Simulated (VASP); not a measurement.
# TaTeSe in VASP: notebook, part 2 of 2

VASP 6.6.1. The steps go on from the part before.

## Step 4: Single point, PBE+D3(BJ) (the lower layer alone in the bilayer's cell)

The input, INCAR:

```
SYSTEM = TaTeSe
PREC = Accurate
ENCUT = 520
EDIFF = 1E-7
ISMEAR = 0
SIGMA = 0.1
LREAL = .FALSE.
LASPH = .TRUE.
NELM = 100
ALGO = Fast
ISIF = 2
LWAVE = .FALSE.
LCHARG = .FALSE.
LDIPOL = .TRUE.
IDIPOL = 3
DIPOL = 0.5 0.5 0.257
GGA = PE
IVDW = 12
NBANDS = 18
```

The input, KPOINTS:

```
Automatic mesh
0
G
  9 9 1
  0 0 0
```

The input, POSCAR:

```
TaTeSe
1.0
    3.5491652991      0.0000000000      0.0000000000
   -1.7745826495      3.0736673112      0.0000000000
    0.0000000000      0.0000000000     24.5004428676
Ta Se Te
1 1 1
Direct
    0.0000000000      0.0000000000      0.2612984056
    0.3333333333      0.6666666667      0.3265337479
    0.6666666667      0.3333333333      0.1836701493
```

Command:

```
> cat potpaw_PBE.64/Ta_pv/POTCAR potpaw_PBE.64/Se/POTCAR potpaw_PBE.64/Te/POTCAR > POTCAR
> mpirun -np 1 vasp_std > vasp.out
```

Run time: 2.2 min. Hardware: 1 thread of Intel Xeon Platinum 8488C (Sapphire Rapids), shared host; peak memory 0.41 GiB.

Results (log left out):

```yaml
Free_energy: -21.0707 eV
Largest_force: 0.100 eV/Å
Band_gap_on_the_k_mesh: none (metal or under the smearing width)
Dispersion_energy_per_atom: -0.341 eV
```

Forces in eV/Å, atoms in the order of the input:
```
Ta   0.000  0.000  0.100
Se   0.000  0.000 -0.011
Te   0.000  0.000 -0.089
```

Levels at points of the mesh, in eV from the Fermi level:
```tsv
k point	band 9	band 10	band 11	band 12	band 13	band 14
(0.00, 0.00, 0.00)	-2.55	0.07	0.23	0.23	0.72	0.72
```

## Step 5: Single point, PBE+D3(BJ)

This run uses another cell than the first one, of 151.67 Å³/atom, 1.303 times its volume.

The input, INCAR:

```
SYSTEM = TaTeSe
ALGO = Normal
DIPOL = 0.5 0.5 0.500
EDIFF = 1E-6
ENCUT = 520
GGA = PE
IDIPOL = 3
ISIF = 2
ISMEAR = 0
IVDW = 12
LASPH = .TRUE.
LCHARG = .FALSE.
LDIPOL = .TRUE.
LREAL = .FALSE.
LWAVE = .FALSE.
NBANDS = 18
NELM = 60
PREC = Accurate
SIGMA = 0.1
```

The input, KPOINTS:

```
k-points
0
G
  6 6 1
  0 0 0
```

The input, POSCAR:

```
TaTeSe
1.0
    4.0520112000      0.0000000000      0.0000000000
   -2.0260056000      3.5091446356      0.0000000000
    0.0000000000      0.0000000000     32.0000000000
Ta Se Te
1 1 1
Direct
    0.0000000000      0.0000000000      0.5000000000
    0.3333333333      0.6666666667      0.5536993456
    0.6666666667      0.3333333333      0.4463006544
```

Potentials or basis: VASP PAW PBE potentials, release 64 (Ta_pv, Se, Te).

Command:

```
> cat potpaw_PBE.64/Ta_pv/POTCAR potpaw_PBE.64/Se/POTCAR potpaw_PBE.64/Te/POTCAR > POTCAR
> mpirun -np 1 vasp_std > vasp.out
```

OUTCAR:

```text
SYSTEM = TaTeSe
   EDIFF = 1E-6
   ENCUT = 520
   GGA = PE
   ISIF = 2
   ISMEAR = 0
   IVDW = 12
   LASPH = .TRUE.
   LREAL = .FALSE.
   NELM = 60
   PREC = Accurate
 IVDW          = 12

 ion  position               nearest neighbor table
   1  0.000  0.000  0.500-   2 2.90   3 2.90   2 2.90   3 2.90   3 2.90   2 2.90
   2  0.333  0.667  0.554-   1 2.90   1 2.90   1 2.90
   3  0.667  0.333  0.446-   1 2.90   1 2.90   1 2.90

  LATTYP: Found a hexagonal cell.
 ALAT       =     4.0520112000
 C/A-ratio  =     7.8973128209

  Lattice vectors:

 A1 = (   4.0520112000,   0.0000000000,   0.0000000000)
 A2 = (  -2.0260056000,   3.5091446356,   0.0000000000)
 A3 = (   0.0000000000,   0.0000000000,  32.0000000000)

Analysis of symmetry for initial positions (statically):
=====================================================================
 Subroutine PRICEL returns:
 Original cell was already a primitive cell.

 Routine SETGRP: Setting up the symmetry group for a
 hexagonal supercell.

 Subroutine GETGRP returns: Found  6 space group operations
 (whereof  6 operations were pure point group operations)
 out of a pool of 24 trial point group operations.
[... 154 lines left out ...]
 fundamental gap:      0.1941735018
 Fermi energy:        -3.0429622173

 k-point     1 :       0.0000    0.0000    0.0000
  band No.  band energies     occupation
      1     -39.0178      2.00000
      2     -39.0178      2.00000
      3     -38.8778      2.00000
      4     -15.8522      2.00000
      5     -14.5997      2.00000
      6      -7.6220      2.00000
[... 124 lines left out ...]
      5     -13.8386      2.00000
      6      -7.4153      2.00000
[... 10 lines left out ...]
     17       1.0619      0.00000
     18       2.5278      0.00000

------------------------ aborting loop because EDIFF is reached ----------------------------------------

 vacuum level on the upper side and lower side of the slab       (xc-potential included)         0.335        -0.347

 Edisp (eV)   -0.78192

 E8    (eV) :    -0.3881

  FORCE on cell =-STRESS in cart. coord.  units (eV):
  Direction    XX          YY          ZZ          XY          YZ          ZX
  --------------------------------------------------------------------------------------
  -------------------------------------------------------------------------------------
  Total      -8.31962    -8.31962    -5.35114     0.00000    -0.00000    -0.00000
  in kB     -29.29493   -29.29493   -18.84235     0.00000    -0.00000    -0.00000
  external pressure =      -25.81 kB  Pullay stress =        0.00 kB

 VOLUME and BASIS-vectors are now :
 -----------------------------------------------------------------------------
  energy-cutoff  :      520.00
  volume of cell :      455.01
      direct lattice vectors                 reciprocal lattice vectors
     4.052011200  0.000000000  0.000000000     0.246791026  0.142484865  0.000000000
    -2.026005600  3.509144636  0.000000000     0.000000000  0.284969730  0.000000000
     0.000000000  0.000000000 32.000000000     0.000000000  0.000000000  0.031250000

 POSITION                                       TOTAL-FORCE (eV/Angst)
 -----------------------------------------------------------------------------------
      0.00000      0.00000     16.00000         0.000000      0.000000      1.566239
     -0.00000      2.33943     17.71838         0.000000     -0.000000     -2.338065
      2.02601      1.16971     14.28162        -0.000000     -0.000000      0.771827
 -----------------------------------------------------------------------------------
    total drift:                                0.000000     -0.000000     -0.000178

  FREE ENERGIE OF THE ION-ELECTRON SYSTEM (eV)
  ---------------------------------------------------
  free  energy   TOTEN  =       -19.7406297066 eV

  energy  without entropy=      -19.7313944995  energy(sigma->0) =      -19.73601210

 vacuum level on the upper side and lower side of the slab         2.061         1.367
```

OSZICAR:

```text
N       E                     dE             d eps       ncg     rms          rms(c)
DAV:   1     0.106559495068E+03    0.10656E+03   -0.88635E+03   340   0.847E+02
DAV:   2    -0.679921489518E+01   -0.11336E+03   -0.11180E+03   340   0.152E+02
DAV:   3    -0.205226872747E+02   -0.13723E+02   -0.13640E+02   372   0.494E+01
[... 15 lines left out ...]
DAV:  19    -0.189586994624E+02   -0.13425E-04   -0.27836E-07   250   0.165E-03    0.471E-04
DAV:  20    -0.189587056175E+02   -0.61551E-05   -0.13977E-07   250   0.112E-03    0.321E-04
DAV:  21    -0.189587080617E+02   -0.24443E-05   -0.63736E-08   222   0.837E-04    0.151E-04
DAV:  22    -0.189587093875E+02   -0.13258E-05   -0.38024E-08   204   0.614E-04    0.116E-04
DAV:  23    -0.189587098112E+02   -0.42373E-06   -0.48739E-09   158   0.272E-04
   1 F= -.19740630E+02 E0= -.19736012E+02  d E =-.923521E-02
```

It took 3.1 min on 1 thread of Intel Xeon Platinum 8488C (Sapphire Rapids), shared host; peak memory 0.52 GiB.

Results:

| Quantity | Value |
| --- | --- |
| Free energy | -19.7406 eV |
| Largest force | 2.338 eV/Å |
| Band gap on the k mesh | none (metal or under the smearing width) |
| Dispersion energy per atom | -0.261 eV |

Forces in eV/Å, atoms in the order of the input:
```
Ta   0.000  0.000  1.566
Se   0.000  0.000 -2.338
Te   0.000  0.000  0.772
```

## Step 6: Single point, PBE+D3(BJ)

This run uses another cell than the first one, of 114.58 Å³/atom, 0.985 times its volume.

The input, INCAR:

```
ALGO     = Normal         # electronic algorithm
DIPOL    = 0.5 0.5 0.500
EDIFF    = 1E-7           # SCF threshold, eV
ENCUT    = 520            # plane-wave cutoff, eV
GGA      = PE             # functional
IDIPOL   = 3            
ISIF     = 2              # what is computed and relaxed
ISMEAR   = 0              # smearing method
IVDW     = 12             # dispersion correction
LASPH    = True           # aspherical terms in the spheres
LCHARG   = False          # write CHGCAR
LDIPOL   = True         
LREAL    = False          # projectors in reciprocal space
LWAVE    = False          # write WAVECAR
NBANDS   = 18             # bands
NELM     = 100            # most SCF steps
PREC     = Accurate       # precision mode
SIGMA    = 0.1            # smearing width, eV
```

The input, KPOINTS:

```
k-points
0
Gamma
  6 6 1
```

The input, POSCAR:

```
TaTeSe
1.0
    3.5219494597      0.0000000000      0.0000000000
   -1.7609747298      3.0500977029      0.0000000000
    0.0000000000      0.0000000000     32.0000000000
Ta Se Te
1 1 1
Direct
    0.0000000000      0.0000000000      0.5030042129
    0.3333333333      0.6666666667      0.5538311947
    0.6666666667      0.3333333333      0.4431645924
```

Potentials or basis: VASP PAW PBE potentials, release 64 (Ta_pv, Se, Te).

Command:

```
> cat potpaw_PBE.64/Ta_pv/POTCAR potpaw_PBE.64/Se/POTCAR potpaw_PBE.64/Te/POTCAR > POTCAR
> mpirun -np 1 vasp_std > vasp.out
```

Run time: 84 s. Hardware: 1 thread of Intel Xeon Platinum 8559C (Emerald Rapids), shared host; peak memory 0.46 GiB.

It converged, with:

```
Free energy                : -21.0571 eV
Largest force              : 0.025 eV/Å
Band gap on the k mesh     : none (metal or under the smearing width)
Dispersion energy per atom : -0.345 eV
```

Forces on the atoms (eV/Å):
```
Ta   0.000  0.000 -0.005
Se   0.000  0.000  0.025
Te   0.000  0.000 -0.019
```

Levels at points of the mesh, in eV from the Fermi level:
```
           k point  band 7  band 8  band 9  band 10  band 11  band 12  band 13  band 14  band 15  band 16
(0.00, 0.00, 0.00)   -2.78   -2.76   -2.76    -0.14     0.16     0.16     0.66     0.66     3.33     3.94
(0.50, 0.00, 0.00)   -4.93   -3.91   -3.04    -2.66    -1.21    -1.08     2.15     2.42     3.09     3.96
```

## Step 7: Single point, PBE+D3(BJ)

This run uses another cell than the first one, of 151.67 Å³/atom, 1.303 times its volume.

The input, INCAR:

```
PREC = Accurate ; ENCUT = 520
EDIFF = 1E-7 ; ISMEAR = 0
SIGMA = 0.1 ; LREAL = F
LASPH = T ; NELM = 100
ALGO = Normal ; ISIF = 2
LWAVE = F ; LCHARG = T
LDIPOL = T ; IDIPOL = 3
DIPOL = 0.5 0.5 0.500 ; GGA = PE
IVDW = 12 ; LELF = T
LVHAR = T ; LVACPOTAV = T
NBANDS = 18
```

The input, KPOINTS:

```
regular mesh
0
Gamma
  6 6 1
```

The input, POSCAR:

```
TaTeSe
1.0
    4.0520112000      0.0000000000      0.0000000000
   -2.0260056000      3.5091446356      0.0000000000
    0.0000000000      0.0000000000     32.0000000000
Ta Se Te
1 1 1
Direct
    0.0000000000      0.0000000000      0.5000000000
    0.3333333333      0.6666666667      0.5536993456
    0.6666666667      0.3333333333      0.4463006544
```

Command:

```
> cat potpaw_PBE.64/Ta_pv/POTCAR potpaw_PBE.64/Se/POTCAR potpaw_PBE.64/Te/POTCAR > POTCAR
> mpirun -np 1 vasp_std > vasp.out
```

It took 1.8 min on 1 thread of Intel Xeon Platinum 8559C (Emerald Rapids), shared host; peak memory 0.54 GiB.

The run converged. Its results:

| Item | Value |
| --- | --- |
| Free energy | -19.7406 eV |
| Largest force | 2.338 eV/Å |
| Band gap on the k mesh | none (metal or under the smearing width) |
| Dispersion energy per atom | -0.261 eV |
| Work function of the upper face | 5.11 eV |
| Work function of the lower face | 4.42 eV |

Forces in eV/Å, atoms in the order of the input:
```
Ta   0.000  0.000  1.566
Se   0.000  0.000 -2.338
Te   0.000  0.000  0.772
```

Levels at points of the mesh, in eV from the Fermi level:
```tsv
k point	band 10	band 11	band 12	band 13	band 14	band 15
(0.00, 0.00, 0.00)	-0.51	-0.51	-0.12	-0.12	0.20	2.90
(0.50, 0.00, 0.00)	-2.09	-1.62	-0.59	0.83	0.97	2.96
```

The run has no spin-orbit coupling, so splittings on Ta, Te are missing.

## Step 8: The runs side by side

| cell | k mesh | gap on the mesh (eV) | largest force (eV/Å) | work function (eV) |
| --- | --- | --- | --- | --- |
| P3m1, 116.36 Å³/atom | 15 × 15 × 1 | none | 0.02 | - |
| P3m1, 114.58 Å³/atom | 15 × 15 × 1 | none | 0.11 | 4.70 |
| the lower layer alone in the bilayer's cell | 9 × 9 × 1 | none | 0.10 | - |
| P3m1, 151.67 Å³/atom | 6 × 6 × 1 | none | 2.34 | 5.11 |
| P3m1, 114.58 Å³/atom | 6 × 6 × 1 | none | 0.02 | - |

Alike in all rows: task single point; level PBE+D3(BJ); potentials or basis VASP PAW PBE potentials, release 64 (Ta_pv, Se, Te); no spin polarisation; cutoff (eV) 520; smearing gaussian 0.1 eV.

Every run on the cell as given and a fine mesh finds a metal.

Absolute energies hang on the potentials; compare differences alone.
